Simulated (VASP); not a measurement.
# ErBe (P4_2/mnm) in VASP: relaxation of cell and atoms with PBE

Aim: the relaxation of cell and atoms of ErBe with PBE.

Everything below comes from runs of VASP 6.6.1. Logs are shortened: lines on timing, memory, paths and dates and some standing lists are left out, and cuts for length are marked.

### Step 1. The cell of the first run

Symmetry: P4_2/mnm, No. 136, tetragonal system. Conventional cell: a = 6.319 Å, b = 6.319 Å, c = 3.668 Å, α = 90.00°, β = 90.00°, γ = 90.00°. Within 2.7 Å of Er (site symmetry m2m) lie 4 Be at 1.96 to 2.68 Å. Be (site symmetry mmm) has 2 Be at 1.83 Å and 2 Er at 1.96 Å within 2.4 Å. Within 2.4 Å of Be (site symmetry mmm) lie 2 Be at 1.83 Å.

The cell was built from a structure type or drawn by symmetry, and may not be a known phase.

### Step 2. Relaxation of cell and atoms, PBE

Input file INCAR:

```
PREC = Accurate ; ENCUT = 600
EDIFF = 1E-7 ; ISMEAR = 0
SIGMA = 0.2 ; LREAL = F
LASPH = T ; NELM = 200
ALGO = Normal ; ISIF = 3
LWAVE = F ; LCHARG = F
GGA = PE ; IBRION = 2
NSW = 36 ; EDIFFG = -0.08
GGA_COMPAT = F ; NELMIN = 4
LMAXMIX = 6
```

Input file KPOINTS:

```
Automatic mesh
0
Gamma
  3 3 4
```

Input file POSCAR:

```
ErBe
1.0
    6.3189269500      0.0000000000      0.0000000000
    0.0000000000      6.3189269500      0.0000000000
    0.0000000000      0.0000000000      3.6681147300
Er Be
4 4
Direct
    0.7194193200      0.2805806800      0.0000000000
    0.2805806800      0.7194193200      0.0000000000
    0.2194193200      0.2194193200      0.5000000000
    0.7805806800      0.7805806800      0.5000000000
    0.0000000000      0.0000000000      0.5000000000
    0.5000000000      0.5000000000      0.0000000000
    0.0000000000      0.0000000000      0.0000000000
    0.5000000000      0.5000000000      0.5000000000
```

Potentials or basis: VASP PAW PBE potentials, release 64 (Er_3, Be), 4f in core.

On the command line:

```
$ cat potpaw_PBE.64/Er_3/POTCAR potpaw_PBE.64/Be/POTCAR > POTCAR
$ mpirun -np 1 vasp_std > vasp.out
```

OUTCAR:

```text
PREC = Accurate
   ENCUT = 600
   EDIFF = 1E-7
   ISMEAR = 0
   LREAL = F
   LASPH = T
   NELM = 200
   ISIF = 3
   GGA = PE
   IBRION = 2
   NSW = 36
   EDIFFG = -0.08
   NELMIN = 4

 ion  position               nearest neighbor table
   1  0.719  0.281  0.000-   6 1.96   7 2.51   8 2.68   8 2.68   3 3.67   3 3.67   4 3.67   4 3.67
                             4 3.67   4 3.67   3 3.67   3 3.67
   2  0.281  0.719  0.000-   6 1.96   7 2.51   8 2.68   8 2.68   3 3.67   3 3.67   4 3.67   4 3.67
                             3 3.67   3 3.67   4 3.67   4 3.67
   3  0.219  0.219  0.500-   5 1.96   8 2.51   7 2.68   7 2.68   1 3.67   1 3.67   2 3.67   2 3.67
                             2 3.67   2 3.67   1 3.67   1 3.67
   4  0.781  0.781  0.500-   5 1.96   8 2.51   7 2.68   7 2.68   1 3.67   1 3.67   2 3.67   2 3.67
                             1 3.67   1 3.67   2 3.67   2 3.67
   5  0.000  0.000  0.500-   7 1.83   7 1.83   3 1.96   4 1.96
   6  0.500  0.500  0.000-   8 1.83   8 1.83   1 1.96   2 1.96
   7  0.000  0.000  0.000-   5 1.83   5 1.83   1 2.51   2 2.51   3 2.68   3 2.68   4 2.68   4 2.68

   8  0.500  0.500  0.500-   6 1.83   6 1.83   3 2.51   4 2.51   1 2.68   1 2.68   2 2.68   2 2.68

  LATTYP: Found a simple tetragonal cell.
 ALAT       =     6.3189269500
 C/A-ratio  =     0.5804964607

  Lattice vectors:

 A1 = (   6.3189269500,   0.0000000000,   0.0000000000)
 A2 = (   0.0000000000,   6.3189269500,   0.0000000000)
 A3 = (   0.0000000000,   0.0000000000,   3.6681147300)

Analysis of symmetry for initial positions (statically):
=====================================================================
 Subroutine PRICEL returns:
 Original cell was already a primitive cell.

 Routine SETGRP: Setting up the symmetry group for a
 simple tetragonal supercell.

 Subroutine GETGRP returns: Found 16 space group operations
 (whereof  8 operations were pure point group operations)
 out of a pool of 16 trial point group operations.

The static configuration has the point symmetry D_2h.
 The point group associated with its full space group is D_4h.

Analysis of symmetry for dynamics (positions and initial velocities):
=====================================================================
 Subroutine PRICEL returns:
 Original cell was already a primitive cell.

 Routine SETGRP: Setting up the symmetry group for a
 simple tetragonal supercell.

 Subroutine GETGRP returns: Found 16 space group operations
 (whereof  8 operations were pure point group operations)
 out of a pool of 16 trial point group operations.

The dynamic configuration has the point symmetry D_2h.
 The point group associated with its full space group is D_4h.

 Subroutine INISYM returns: Found 16 space group operations
 (whereof  8 operations are pure point group operations),
 and found     1 'primitive' translations

----------------------------------------------------------------------------------------

[... 78 lines left out ...]
 SYSTEM =  unknown system
   PREC   = accura    normal or accurate (medium, high low for compatibility)
   ISTART =      0    job   : 0-new  1-cont  2-samecut
   ICHARG =      2    charge: 1-file 2-atom 10-const
   ISPIN  =      1    spin polarized calculation?
   LNONCOLLINEAR =      F non collinear calculations
   LSORBIT =      F    spin-orbit coupling
   LASPH  =      T    aspherical Exc in radial PAW
   ENCUT  =  600.0 eV  44.10 Ry    6.64 a.u.  12.62 12.62  7.33*2*pi/ulx,y,z
   NELM   =    200;   NELMIN=  4; NELMDL= -5     # of ELM steps
   EDIFF  = 0.1E-06   stopping-criterion for ELM
   LREAL  =      F    real-space projection
   EDIFFG = -.8E-01   stopping-criterion for IOM
   NSW    =     36    number of steps for IOM
   IBRION =      2    ionic relax: 0-MD 1-quasi-New 2-CG
   NFREE  =      1    steps in history (QN), initial steepest desc. (CG)
   ISIF   =      3    stress and relaxation
   ISYM   =      2    0-nonsym 1-usesym 2-fastsym
   POTIM  = 0.5000    time-step for ionic-motion
   TEBEG  =    0.0;   TEEND  =   0.0 temperature during run
   PSTRESS=    0.0 pullay stress
   NELECT =      44.0000    total number of electrons
   NUPDOWN=      -1.0000    fix difference up-down
   EMIN   =  10.00;   EMAX   =-10.00  energy-range for DOS
   EFERMI =   0.00;   METHOD = LEGACY
   ISMEAR =     0;   SIGMA  =   0.20  broadening in eV -4-tet -1-fermi 0-gaus
   EFERMI_NEDOS =   21; number of points for ismear=-14 and -15
   IALGO  =     38    algorithm
   IMIX   =      4    mixing-type and parameters
     AMIX     =   0.40;   BMIX     =  1.00
     AMIX_MAG =   1.60;   BMIX_MAG =  1.00
  volume/ion in A,a.u.               =      18.31       123.55
  Fermi-wavevector in a.u.,A,eV,Ry     =   1.096434  2.071960 16.356485  1.202168
  Thomas-Fermi vector in A             =   2.232776
   LORBIT       =      0    0 simple, 1 ext, 2 COOP (PROOUT), +10 PAW based schemes
   GGA     = PE    functional components
   LHFCALC =     F    Hartree Fock is set to
   AEXX    =    0.0000 exact exchange contribution
   IVDW    =     0    specifies the selected vdW correction
   LEPSILON=     F    determine dielectric tensor
   LRPA    =     F    only Hartree local field effects (RPA)
 conjugate gradient relaxation of ions
 non-spin polarized calculation
 Gauss-broadening in eV      SIGMA  =   0.20
  energy-cutoff  :      600.00
  volume of cell :      146.46
 maximum number of plane-waves:      4927
 NGX is ok and might be reduce to    50
   NGX = 25   NGY = 25   NGZ = 15

--------------------------------------- Ionic step        1  -------------------------------------------

 number of electron      44.0000000 magnetization

 Free energy of the ion-electron system (eV)
  ---------------------------------------------------
  ext. energy  EPLUGINS =         0.00000000
  ---------------------------------------------------
  free energy    TOTEN  =       -23.39689071 eV

  energy without entropy =      -23.24457788  energy(sigma->0) =      -23.32073430

 E-fermi :   3.5057     XC(G=0): -10.0451

 val. band max:        3.4710593982   @ k =   0.3333   0.3333   0.2500
 cond. band min:       3.5151470722   @ k =   0.0000   0.0000   0.2500
 fundamental gap:      0.0440876741
 Fermi energy:         3.5057291943

 k-point     1 :       0.0000    0.0000    0.0000
  band No.  band energies     occupation
      1     -21.4329      2.00000
      2     -21.3106      2.00000
      3     -21.3106      2.00000
      4     -21.0448      2.00000
      5     -20.9783      2.00000
      6     -20.7697      2.00000
[... 510 lines left out ...]
--------------------------------------- Ionic step        7  -------------------------------------------

 number of electron      44.0000008 magnetization

 Free energy of the ion-electron system (eV)
  ---------------------------------------------------
  ext. energy  EPLUGINS =         0.00000000
  ---------------------------------------------------
  free energy    TOTEN  =       -29.42238048 eV

  energy without entropy =      -29.27240363  energy(sigma->0) =      -29.34739205

 E-fermi :   2.1984     XC(G=0):  -9.0504

 val. band max:        2.1868445736   @ k =   0.3333   0.0000   0.5000
 cond. band min:       2.2006249200   @ k =   0.0000   0.0000   0.0000
 fundamental gap:      0.0137803464
 Fermi energy:         2.1983566956

 k-point     1 :       0.0000    0.0000    0.0000
  band No.  band energies     occupation
      1     -22.9526      2.00000
      2     -22.9067      2.00000
      3     -22.9067      2.00000
      4     -22.8337      2.00000
      5     -22.8324      2.00000
      6     -22.7971      2.00000
[... 294 lines left out ...]
  FREE ENERGIE OF THE ION-ELECTRON SYSTEM (eV)
  ---------------------------------------------------
  free  energy   TOTEN  =       -29.4223804774 eV

  energy  without entropy=      -29.2724036301  energy(sigma->0) =      -29.34739205

 reached required accuracy - stopping structural energy minimisation
```

OSZICAR:

```text
N       E                     dE             d eps       ncg     rms          rms(c)
DAV:   1     0.345030884101E+03    0.34503E+03   -0.20207E+04   811   0.175E+03
DAV:   2     0.435201427147E+01   -0.34068E+03   -0.33664E+03   804   0.108E+03
DAV:   3    -0.292481071963E+02   -0.33600E+02   -0.31728E+02   905   0.242E+02
[... 81 lines left out ...]
DAV:   3    -0.294224688417E+02    0.84330E-04   -0.36969E-03   806   0.135E+00    0.743E-02
DAV:   4    -0.294223946868E+02    0.74155E-04   -0.36409E-04   905   0.275E-01    0.405E-02
DAV:   5    -0.294223799450E+02    0.14742E-04   -0.63171E-05   900   0.125E-01    0.135E-02
DAV:   6    -0.294223804300E+02   -0.48495E-06   -0.73258E-06   908   0.336E-02    0.461E-03
DAV:   7    -0.294223804774E+02   -0.47423E-07   -0.47613E-07   539   0.824E-03
   7 F= -.29422380E+02 E0= -.29347392E+02  d E =-.583555E-02
```

CONTCAR:

```text
ErBe
   1.00000000000000
     7.0985322727057074    0.0000000000000000    0.0000000000000000
     0.0000000000000000    7.0985322727057074    0.0000000000000000
     0.0000000000000000    0.0000000000000000    3.8080677682883066
  Er              Be
     4     4
Direct
     0.7494729016192881    0.2505270983807118    0.0000000000000000
     0.2505270983807118    0.7494729016192881    1.0000000000000000
     0.2494729016192882    0.2494729016192883    0.5000000000000000
     0.7505270983807119    0.7505270983807119    0.5000000000000000
     0.0000000000000000    0.0000000000000000    0.5000000000000000
     0.5000000000000000    0.5000000000000000    0.0000000000000000
     0.0000000000000000    0.0000000000000000    0.0000000000000000
     0.5000000000000000    0.5000000000000000    0.5000000000000000

  0.00000000E+00  0.00000000E+00  0.00000000E+00
  0.00000000E+00  0.00000000E+00  0.00000000E+00
  0.00000000E+00  0.00000000E+00  0.00000000E+00
  0.00000000E+00  0.00000000E+00  0.00000000E+00
  0.00000000E+00  0.00000000E+00  0.00000000E+00
  0.00000000E+00  0.00000000E+00  0.00000000E+00
  0.00000000E+00  0.00000000E+00  0.00000000E+00
  0.00000000E+00  0.00000000E+00  0.00000000E+00
```

Run time: 5.7 min. Hardware: 1 thread of Intel Xeon Platinum 8259CL at 2.50GHz (Skylake/Cascade Lake), shared host; peak memory 0.29 GiB.

Results:

```
Free energy                           : -29.4224 eV
Relaxed volume                        : 23.99 Å³/atom
Relaxed cell                          : a = 7.099 Å, b = 7.099 Å, c = 3.808 Å, α = 90.00°, β = 90.00°, γ = 90.00°
Space group after relaxing (to 0.1 Å) : P4_2/mmc (No. 131)
Energy gained by relaxing             : 753.2 meV/atom
Ionic steps                           : 7
Pressure after relaxing               : 0.1 GPa
Largest force after relaxing          : 0.058 eV/Å
Band gap on the k mesh                : zero (bands 22 and 23 overlap by 0.12 eV)
```

Forces in eV/Å, atoms in the order of the input:
```
Er   0.041 -0.041  0.000
Er  -0.041  0.041  0.000
Er   0.041  0.041  0.000
Er  -0.041 -0.041  0.000
Be   0.000  0.000  0.000
Be   0.000  0.000  0.000
Be   0.000  0.000  0.000
Be   0.000  0.000  0.000
```

Stress tensor (GPa, compression positive):
```
0.08 0.00 0.00
0.00 0.08 0.00
0.00 0.00 0.18
```

Step by step:
```tsv
step	energy change (eV)	largest force (eV/Å)	pressure (GPa)	volume (Å³)
1	0.0000	6.1842	23.64	146.46
2	-5.7737	0.2417	-3.75	210.99
3	-5.9865	0.2874	-1.21	197.37
4	-5.9863	0.3429	-0.95	196.26
5	-6.0194	0.1821	0.05	192.23
6	-6.0197	0.1674	0.14	191.88
7	-6.0255	0.0577	0.11	191.89
```

Final structure:
```
Er Be
1.0
     7.09853    0.00000    0.00000
     0.00000    7.09853    0.00000
     0.00000    0.00000    3.80807
Er Be
4 4
Direct
  0.74947 0.25053 0.00000
  0.25053 0.74947 0.00000
  0.24947 0.24947 0.50000
  0.75053 0.75053 0.50000
  0.00000 0.00000 0.50000
  0.50000 0.50000 0.00000
  0.00000 0.00000 0.00000
  0.50000 0.50000 0.50000
```

Caveat: the k points lie up to 0.41 Å⁻¹ apart in the final cell; the electronic state changed during the relaxation; the volume moved by over 15 % at a fixed basis, so the end points are rough; spin-orbit coupling is left out, which moves the levels of the heavy elements; the 4f electrons are frozen in the core, so they carry no moment and show no levels; the relaxation stopped at a loose force limit of 0.08 eV/Å, so its end isn't a converged minimum.
